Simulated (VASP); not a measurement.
Level of theory: LDA (Ceperley-Alder, Perdew-Zunger), VASP's LDA PAW potentials (set 64) (plane waves; VASP 6.6.1).

Input for VASP

### KPOINTS
```
K-points
0
gamma
12 12 3
0 0 0
```

POSCAR:
```
MoSe2
1.0
  1.4894274810  -2.5797694350   0.0000000000
  1.4894274810   2.5797694350   0.0000000000
  0.0000000000   0.0000000000  11.1713633623
Mo Se
2 4
direct
  0.3333330000   0.6666670000   0.2500000000
  0.6666670000   0.3333330000   0.7500000000
  0.3333330000   0.6666670000   0.9010626129
  0.6666670000   0.3333330000   0.4010626129
  0.6666670000   0.3333330000   0.0989373871
  0.3333330000   0.6666670000   0.5989373871
```

**INCAR**
```
ALGO=Normal
EDIFF=1E-6
EDIFFG=-0.02
ENCUT=500
IBRION=2
ISIF=3
ISMEAR=1
LASPH=.TRUE.
LCHARG=.FALSE.
LMAXMIX=4
LREAL=.FALSE.
LWAVE=.FALSE.
NELM=100
NSW=40
PREC=Accurate
PSTRESS=450
SIGMA=0.1
SYSTEM=MoSe2
```

POTCAR, in this order: Mo_sv Se (LDA.64 set). Program: vasp_std.

The run wrote:

File OSZICAR:
```
       N       E                     dE             d eps       ncg     rms          rms(c)
DAV:   1     0.497301265418E+03    0.49730E+03   -0.28988E+04  2508   0.159E+03
DAV:   2    -0.134636058302E+02   -0.51076E+03   -0.49985E+03  2705   0.436E+02
DAV:   3    -0.432069559776E+02   -0.29743E+02   -0.29137E+02  3007   0.888E+01
DAV:   4    -0.437096797760E+02   -0.50272E+00   -0.49790E+00  2792   0.112E+01
DAV:   5    -0.437183623233E+02   -0.86825E-02   -0.86786E-02  2907   0.129E+00    0.388E+01
DAV:   6    -0.425067564493E+02    0.12116E+01   -0.43419E+00  2922   0.135E+01    0.143E+01
DAV:   7    -0.423788260741E+02    0.12793E+00   -0.28699E+00  2702   0.769E+00    0.701E+00
DAV:   8    -0.422144326619E+02    0.16439E+00   -0.10855E+00  2811   0.597E+00    0.177E+00
DAV:   9    -0.422136251764E+02    0.80749E-03   -0.44611E-02  2848   0.117E+00    0.981E-01
DAV:  10    -0.422095969966E+02    0.40282E-02   -0.24404E-02  2873   0.975E-01    0.152E-01
DAV:  11    -0.422096067014E+02   -0.97048E-05   -0.76673E-04  2871   0.181E-01    0.524E-02
DAV:  12    -0.422096022651E+02    0.44363E-05   -0.36075E-05  2781   0.319E-02    0.233E-02
DAV:  13    -0.422096014151E+02    0.85003E-06   -0.57173E-06  2662   0.129E-02
   1 F= -.18097317E+02 E0= -.18097421E+02  d E =-.180973E+02
```

File OUTCAR:
```
------------------------ aborting loop because EDIFF is reached ----------------------------------------
  FORCE on cell =-STRESS in cart. coord.  units (eV):
  Direction    XX          YY          ZZ          XY          YZ          ZX
  --------------------------------------------------------------------------------------
  Total       24.1432288     24.1433292     24.0534121     -0.0000000     -0.0000000     -0.0000000
  in kB      450.5775028    450.5793764    448.9012807     -0.0000000     -0.0000000     -0.0000000
  external PRESSURE =       0.0193866 kB  Pullay stress =     450.0000000 kB
  volume of cell :       85.85
      direct lattice vectors                 reciprocal lattice vectors
     1.489427481 -2.579769435  0.000000000     0.335699459 -0.193815770  0.000000000
     1.489427481  2.579769435  0.000000000     0.335699459  0.193815770  0.000000000
     0.000000000  0.000000000 11.171363362     0.000000000  0.000000000  0.089514589
  FREE ENERGIE OF THE ION-ELECTRON SYSTEM (eV)
  ---------------------------------------------------
  free  energy   TOTEN  =       -42.2096014151 eV

  energy  without entropy=      -42.2099139536  energy(sigma->0) =      -42.20970559
  enthalpy is  TOTEN    =       -18.0973168378 eV   P V=       24.1122845772

 reached required accuracy - stopping structural energy minimisation
```
(Selected blocks of OUTCAR.)

The compound is MoSe2 in the 2H layered structure. It was relaxed first under an external pressure of 45 GPa.
